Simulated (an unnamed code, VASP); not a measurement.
**KCuI2 (CuAu-ordered zincblende type (invented)) in two plane-wave programs**

Wanted: the spread between two codes on one cell, functional and k mesh. The cell is generated by rule, not measured, and may not be a known phase. The cell is taken from a series of runs on this material, whose earlier steps may have relaxed, scaled, displaced or heated it; both programs get it as it stands.

Calculated with the unnamed code; plane waves, with VASP 6.6.1 beside it; PBE.

### Step 1. Starting point

The structure is tetragonal, space group P-4m2 (No. 115). Conventional cell: a = 4.648 Å, b = 4.648 Å, c = 7.640 Å, α = 90.00°, β = 90.00°, γ = 90.00°. Nearest to K lie 4 I at 3.39 Å. Cu has 4 I at 2.69 Å nearest. I has 2 Cu at 2.69 Å and 2 K at 3.39 Å nearest. Farther neighbours and most contacts between anions are not listed.

Coordinates:

```cif
data_structure
_symmetry_space_group_name_H-M 'P-4m2'
_symmetry_Int_Tables_number 115
_cell_length_a 4.6479
_cell_length_b 4.6479
_cell_length_c 7.6403
_cell_angle_alpha 90.000
_cell_angle_beta 90.000
_cell_angle_gamma 90.000
_cell_volume 165.05
loop_
_atom_site_label
_atom_site_type_symbol
_atom_site_symmetry_multiplicity
_atom_site_Wyckoff_symbol
_atom_site_fract_x
_atom_site_fract_y
_atom_site_fract_z
_atom_site_occupancy
K1 K 1 a 0.00000 0.00000 0.00000 1
Cu1 Cu 1 c 0.50000 0.50000 0.50000 1
I1 I 2 g 0.00000 0.50000 0.32278 1
```

### Step 2. The unnamed code: zone-centre phonons, PBE

The unnamed code runs on its default PAW (the set named soft_2) files.

Second derivatives magnify differences that forces hide, and they need a tight electronic threshold.

input.yaml reads:

```yaml
crystal:
  lattice:
    - [4.6478592486, 0.0, 0.0]
    - [0.0, 4.6478592486, 0.0]
    - [0.0, 0.0, 7.6402745577]
  atoms:
    - { symbol: K, position: [0.0, 0.0, 0.0] }
    - { symbol: Cu, position: [0.5, 0.5, 0.5] }
    - { symbol: I, position: [0.0, 0.5, 0.3227754594] }
    - { symbol: I, position: [0.5, 0.0, 0.6772245406] }
kpoints:
  mp_grid: { grid: [6, 6, 4] }
hamiltonian:
  xc: pbe
scf:
  occupations: { method: fixed }
output:
  eigenvalues: true
phonons:
  method: dfpt
  dielectric: true
  rigid_motions: translations
```

Started as:

```sh
> dft run input.yaml --threads 2 --pin off --max-ram 5120MiB --backend cpu --events-out ev --progress --plain --runs-dir out
```

Numbers of over 12 decimals in the logs are rounded to 6 here.

What it wrote:

```text
Engine: dft, x86_64-unknown-linux-gnu
Pseudopotentials: kind: paw
Pseudopotential: K, paw, valence charge 9, recommended cutoff 420 eV (normal), K.paw
Pseudopotential: Cu, paw, valence charge 19, recommended cutoff 420 eV (normal), Cu.paw
Pseudopotential: I, paw, valence charge 17, recommended cutoff 420 eV (normal), I.paw
Functional definition: PBE
  parameter kappa = 0.804
  parameter beta = 0.066725
  exchange = pbe_x(kappa = kappa, mu = beta*pi^2/3)
  correlation = pbe_c(beta = beta)
Crystal: 4 atoms, lattice volume = 165.050 Å³
Basis set: ecut = 420 eV, 3209 PW (Γ), exchange–correlation on 64×64×108 points (8 copies of the dense FFT grid, shifted against one another)
Bands: 38, of which v1, the nominal top of the filled ones, is band 31 counted from 1 (30 counted from 0)
Symmetry: 8 space group operations
k-points: 76 of 144 (irreducible under 1 space group operation, time reversal used)
Non-local potential: K, projectors of the file, l = 0: 3, l = 1: 2, l = 2: 2
Non-local potential: Cu, projectors of the file, l = 0: 3, l = 1: 2, l = 2: 3, l = 3: 1
Non-local potential: I, projectors of the file, l = 0: 2, l = 1: 2, l = 2: 2, l = 3: 2
PAW form: soft (Blöchl's): semilocal exchange-correlation on the pseudo side does not see the compensation charge
PAW one-centre angular grid: K, 110 points (default); XC on 64 Gauss nodes
PAW one-centre angular grid: Cu, 590 points (default); XC on 64 Gauss nodes
PAW one-centre angular grid: I, 590 points (default); XC on 64 Gauss nodes
Initial density: superposition of atomic densities (neutral atoms: chi_scale 0, normalization atom), corrected by the library's trained network
Initial wavefunctions: pseudopotential atomic-orbital guess
Functional: x = pbe(κ = 0.804, μ = 0.219515), c = pbe(β = 0.066725)
SCF iter   1: F=—  HF=-23191.606558 eV  |F-HF|=—  |Δ(HF+E_count)|=         —  Δρ=2.43e-3  dr2=1.04e-2  ethr=1.77e-3  ⟨swp⟩=5.2  Hψ=10113  notcnv=0  defer=364
preconditioner: auto → Resta (q_TF=auto, 2.318 Å⁻¹)  ε∞=3.5  [insulator: Δε(μ)=1.540 eV  Ē_g=10.326 eV  n_scr=36 (ndim 8)  ℏωp=16.4 eV  f_vac=0.283  ε∞_Penn≈3.5]
SCF iter   2: F=—  HF=-23191.606397 eV  |F-HF|=—  |Δ(HF+E_count)|=   1.61e-4  Δρ=2.23e-3  dr2=4.80e-3  ethr=1.67e-5  ⟨swp⟩=3.0  Hψ=6029  notcnv=0  defer=379
SCF iter   3: F=—  HF=-23191.605222 eV  |F-HF|=—  |Δ(HF+E_count)|=   1.17e-3  Δρ=6.59e-4  dr2=1.19e-3  ethr=7.74e-6  ⟨swp⟩=2.0  Hψ=5143  notcnv=0  defer=378
SCF iter   4: F=—  HF=-23191.605135 eV  |F-HF|=—  |Δ(HF+E_count)|=   8.72e-5  Δρ=1.66e-4  dr2=9.06e-5  ethr=1.91e-6  ⟨swp⟩=2.0  Hψ=3699  notcnv=0  defer=378
SCF iter   5: F=—  HF=-23191.605179 eV  |F-HF|=—  |Δ(HF+E_count)|=   4.35e-5  Δρ=8.76e-5  dr2=1.28e-5  ethr=1.46e-7  ⟨swp⟩=2.0  Hψ=3753  notcnv=0  defer=378
SCF iter   6: F=—  HF=-23191.605187 eV  |F-HF|=—  |Δ(HF+E_count)|=   7.88e-6  Δρ=1.27e-5  dr2=4.16e-7  ethr=2.07e-8  ⟨swp⟩=2.0  Hψ=3727  notcnv=0  defer=371
SCF iter   7: F=—  HF=-23191.605188 eV  |F-HF|=—  |Δ(HF+E_count)|=   1.68e-6  Δρ=9.87e-6  dr2=1.41e-7  ethr=6.71e-10  ⟨swp⟩=2.0  Hψ=4798  notcnv=0  defer=357
SCF iter   8: F=—  HF=-23191.605188 eV  |F-HF|=—  |Δ(HF+E_count)|=   1.12e-7  Δρ=1.66e-6  dr2=8.83e-9  ethr=2.27e-10  ⟨swp⟩=2.0  Hψ=3697  notcnv=0  defer=357
SCF iter   9: F=—  HF=-23191.605188 eV  |F-HF|=—  |Δ(HF+E_count)|=   2.55e-9  Δρ=8.25e-7  dr2=1.42e-9  ethr=1.42e-11  ⟨swp⟩=2.0  Hψ=4989  notcnv=0  defer=357
SCF iter  10: F=-23191.605188 eV  HF=-23191.605188 eV  |F-HF|=1.31e-10  |Δ(HF+E_count)|=   1.76e-9  Δρ=1.98e-7  dr2=8.35e-11  ethr=1.00e-12  ⟨swp⟩=17.0  Hψ=23087  notcnv=0
SCF 1 converged in 10 iterations: F = -23191.605188 eV  dr2 = 8.35e-11
  greatest PAW one-centre occupation: 1.000 electrons in one spin orbital (limit 2), on the Cu atom at site 1 (counted from 0), in its partial waves of l = 0
DFPT response loops at Γ: preconditioner auto → none (the input reference at scf.mixing.eps_inf says where Resta's filter doesn't serve); β = 0.50; Broyden in place of MSR1
── the response to a field inside a basis, on 8×8×4 k-points: an SCF that follows is theirs, and a resumed run solves both again ──
Bands: 32, of which v1, the nominal top of the filled ones, is band 31 counted from 1 (30 counted from 0)
k-points: 20 of 256 (time reversal used)
Initial density: handed on by an earlier stage of this run
Initial wavefunctions: pseudopotential atomic-orbital guess (no wavefunctions were taken with the density)
Eigensolver: Dense (20 Hₖ)
SCF iter   1: F=—  HF=-23191.584709 eV  |F-HF|=—  |Δ(HF+E_count)|=         —  Δρ=9.85e-5  dr2=3.82e-6  ethr=1.00e-1
preconditioner: auto → Resta (q_TF=auto, 2.318 Å⁻¹)  ε∞=4.8  [insulator: Δε(μ)=1.807 eV  Ē_g=8.364 eV  n_scr=36 (ndim 8)  ℏωp=16.4 eV  f_vac=0.282  ε∞_Penn≈4.8]
SCF iter   2: F=—  HF=-23191.584716 eV  |F-HF|=—  |Δ(HF+E_count)|=   7.00e-6  Δρ=6.45e-5  dr2=2.73e-6  ethr=6.16e-9
SCF iter   3: F=—  HF=-23191.584719 eV  |F-HF|=—  |Δ(HF+E_count)|=   2.60e-6  Δρ=4.59e-5  dr2=1.89e-6  ethr=4.40e-9
SCF iter   4: F=-23191.584719 eV  HF=-23191.584719 eV  |F-HF|=3.31e-8  |Δ(HF+E_count)|=   1.70e-7  Δρ=4.77e-6  dr2=6.69e-8  ethr=3.04e-9
SCF 1 converged in 4 iterations: F = -23191.584719 eV  dr2 = 6.69e-8
DFPT response loops at Γ: mixed as the last ones told, above
WARN: field response: ε∞ stands inside a basis, on 8×8×4 points; the force constants stand on the 6×6×4 k-mesh, whose period is 12.70 times the interband length at k = (0.0000, 0.0000, 0.0000), direct gap 1.530 eV, under 14: take them and everything formed from them as unconverged, and compare with a denser kpoints.mp_grid
SCF converged after 10 iterations
Free energy (F): -23191.605188 eV
Harris-Foulkes:  -23191.605188 eV  (|F-HF|=1.31e-10)
Internal energy: -23191.605188 eV  (E = F + TS)
E sigma→0 (E₀):  -23191.605188 eV
Fermi energy:    4.115026 eV
--- Per-component energies (eV) ---
  E_band       = -1497.908370
  E_kinetic    = 931.894597
  E_local      = -12796.691615  (includes V_loc(G=0)·N_el)
  E_nonlocal   = 238.309819
  E_hartree    = 6002.740158
  E_xc         = -477.868764
  E_vxc        = -533.644151  (∫ρ·V_xc dr)
  E_paw        = -12093.254985  (= ΣΔE_a)
  E_vpaw       = -1343.257594  (= ΣTr[D̂ρ^β])
  E_aug_tail   = 0.000241  (compensation charges beyond the density's cutoff)
  E_ewald      = -4996.734639
  E_smearing   = -0.000000  (= −TS)
  E_closure    = -0.000000  (closes the sum)
  Σ components = -23191.605188   (vs F -23191.605188, Δ=0.00e0)
--- Band table (eV; the first three rows and the last of 76) ---
  k-point 0: bands = [... 27 lower, 3.2286, 4.0711, 4.0939, 4.0939, 5.6236, 7.2648, 8.0737, 9.0019, ... 3 higher]
  k-point 1: bands = [... 27 lower, 3.2293, 3.9528, 4.1045, 4.1045, 6.0511, 7.4145, 8.0289, 8.7505, ... 3 higher]
  k-point 2: bands = [... 27 lower, 3.2298, 3.8671, 4.1150, 4.1150, 6.6652, 7.3144, 7.9994, 8.6052, ... 3 higher]
  k-point 75: bands = [... 27 lower, 3.1391, 3.1391, 3.4345, 3.5495, 8.2190, 8.2190, 8.4087, 8.6904, ... 3 higher]
--- Phonons (Γ-DFPT): 7 representative perturbations + reference, on 76 of 144 k-points (Σ response iterations 22) ---
  k mesh reduced under 1 symmetry operation, with k and −k counted as one. Each operation leaves every solved perturbation unchanged. A smaller set is not considered because the run solves the response to a homogeneous field
  ASR residual: 6.521e-5 → 0.000e0 eV/Å²; symmetrization residual: 1.225e-5 eV/Å²
  ASR residual per site (eV/Å²): 2.61e-5 6.52e-5 2.40e-5 2.40e-5
  Γ frequencies (cm⁻¹): 0.00 0.00 0.00 35.48 35.48 96.26 96.26 96.91 98.23 105.87 105.87 134.38
  ε∞ (high-frequency dielectric tensor):
        3.966386     0.000000    -0.000000
        0.000000     3.966386     0.000000
       -0.000000     0.000000     3.326972
  ε⁰ (static dielectric tensor: ions relaxed, cell fixed):
        6.199258     0.000000     0.000000
        0.000000     6.199258     0.000000
        0.000000     0.000000     4.984719
  ε⁰ − ε∞ (ionic part):
        2.232872     0.000000     0.000000
        0.000000     2.232872     0.000000
        0.000000     0.000000     1.657746
  softest optical mode at Γ: 35.48 cm⁻¹; the repairs (sum rule, projections) moved no ω² at Γ by more than (1.14 cm⁻¹)²
  Born effective charges Z* (e; rows j = field, columns β = displacement):
    site 0:
         0.92746    0.00000    0.00000
         0.00000    0.92746    0.00000
         0.00000    0.00000    1.56660
    site 1:
         1.34170    0.00000    0.00000
         0.00000    1.34170    0.00000
         0.00000    0.00000    0.65228
    site 2:
        -1.49824    0.00000   -0.00000
         0.00000   -0.77092    0.00000
        -0.00000    0.00000   -1.10944
    site 3:
        -0.77092    0.00000    0.00000
         0.00000   -1.49824    0.00000
         0.00000    0.00000   -1.10944
  Z* charge neutrality: 6.016e-3 e pre-enforcement
  solved inside a basis spanned on kpoints, on 8×8×4 k-points, its susceptibility summed on 8×8×6: ε∞ is read to err by 1.2e-2, Z* by 2.3e-2 e (field_mesh: kpoints solves on kpoints); Z* is corrected for what the basis lacks
  optical modes at Γ without the LO–TO term, one row a degenerate level:
      ω (cm⁻¹)  modes    IR ((D/Å)²/amu)
         35.48      2             0.0027
         96.26      2             2.3725
         96.91      1             0.0000
[...]
optical modes at Γ + LO–TO along q̂ = [1.0000, 0.0000, 0.0000]:
      ω (cm⁻¹)  modes    IR ((D/Å)²/amu)
[...]
optical modes at Γ + LO–TO along q̂ = [0.0000, 1.0000, 0.0000]:
      ω (cm⁻¹)  modes    IR ((D/Å)²/amu)
[...]
124.33      1             1.6222
        134.38      1             1.7444
  optical modes at Γ + LO–TO along q̂ = [0.0000, 0.0000, 1.0000]:
      ω (cm⁻¹)  modes    IR ((D/Å)²/amu)
         35.48      2             0.0027
         96.26      2             2.3725
         96.91      1             0.0000
        101.41      1             0.0841
        105.87      2             0.9793
        159.33      1             1.9660
```

It took 81 s on 2 threads of AMD EPYC 9R45 (Zen 5), shared host; peak memory 2.1 GiB.

(Continued in part 2 of 3.)

[Lines on the potential files, build, host, timing and source positions are cut from VASP's logs without a mark.]

[Logs are printed without paths, hosts, clocks, repeated set-up lines and the standing remarks that a program may print on its own settings, such as how far it seeks lower states.]

[Hosts, paths, dates, database ids (printed as entryN), source tags and the programs' standing remarks are cut or masked in the printed files.]

[VASP runs that did not converge can be left out without a line of their own.]
